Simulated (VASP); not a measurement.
The system is Sb2Te4O.

```
Sb Te O
1.0
    -3.09533    3.09533    5.75045
     3.09533   -3.09533    5.75045
     3.09533    3.09533   -5.75045
Sb Te O
2 4 1
Direct
  0.25000 0.75000 0.50000
  0.75000 0.25000 0.50000
  0.86823 0.86823 0.50336
  0.63512 0.13177 0.00000
  0.36488 0.36488 0.49664
  0.13177 0.63512 0.00000
  0.50000 0.50000 0.00000
```

The cell was built by a generator and needn't be a form met in nature.

```yaml
Program: VASP 6.6.1
Task: relaxation of cell and atoms
Functional: PBE
Potentials_or_basis: VASP PAW PBE potentials, release 64 (Sb, Te, O)
Cutoff: 520 eV
k_mesh: 3 × 3 × 3
Occupations: gaussian, width 0.15 eV
Spin: no spin polarisation
```

At the start: pressure 9.9 GPa; volume 31.48 Å³/atom.

Problem. How do energy, volume and symmetry change on relaxing?

Solution. Over 16 steps the energy falls by 452.6 meV/atom and the volume is 30.14 Å³/atom (-4.3 %); space group I-42m (No. 121, to 0.05 Å).

Step by step:
| step | energy change (eV) | largest force (eV/Å) | pressure (GPa) | volume (Å³) |
| --- | --- | --- | --- | --- |
| 1 | 0.0000 | 2.3455 | 9.90 | 220.38 |
| 2 | -1.5244 | 0.8041 | -2.95 | 288.39 |
| 3 | -1.6731 | 1.0285 | -0.99 | 269.47 |
| 4 | -1.9678 | 0.9372 | -1.04 | 265.68 |
| 5 | -2.6518 | 0.2733 | -1.23 | 253.91 |
| 6 | -0.6443 | 4.0862 | 4.68 | 228.90 |
| 7 | -2.7231 | 0.0536 | -1.35 | 251.27 |
| 8 | -2.7454 | 0.2567 | -1.11 | 248.45 |
| 9 | -2.7800 | 0.5427 | 1.15 | 232.05 |
| 10 | -2.7912 | 0.4370 | 0.54 | 237.31 |
| 11 | -2.8685 | 0.4101 | 0.45 | 232.53 |
| 12 | -2.9996 | 0.3645 | 0.70 | 223.58 |
| 13 | -3.1221 | 0.2354 | 1.76 | 205.27 |
| 14 | -3.0948 | 0.1547 | -1.63 | 215.67 |
| 15 | -3.1552 | 0.0757 | 0.22 | 209.57 |
| 16 | -3.1680 | 0.0677 | 0.13 | 211.00 |

Final structure:
```
Sb Te O
1.0
    -2.72925    2.72925    7.08156
     2.72925   -2.72925    7.08156
     2.72925    2.72925   -7.08156
Sb Te O
2 4 1
Cartesian
  2.7292 0.0000 3.5408
  0.0000 2.7292 3.5408
  1.4362 1.4362 8.3861
  -1.4362 1.4362 5.7771
  1.2930 1.2930 1.3045
  1.4362 -1.4362 5.7771
  0.0000 0.0000 7.0816
```

Caveat: the k mesh is coarse (spacing up to 0.48 Å⁻¹), so the values aren't converged; the relaxation stopped at a loose force limit of 0.08 eV/Å, so its end isn't a converged minimum.

Timing: the PBE cell relaxation behind this (7 atoms in its input) took 3.8 min on 2 MPI ranks of Intel Xeon Platinum 8375C (Ice Lake). The command was `mpirun -np 2 vasp_std > vasp.out`. The host was shared with other jobs.
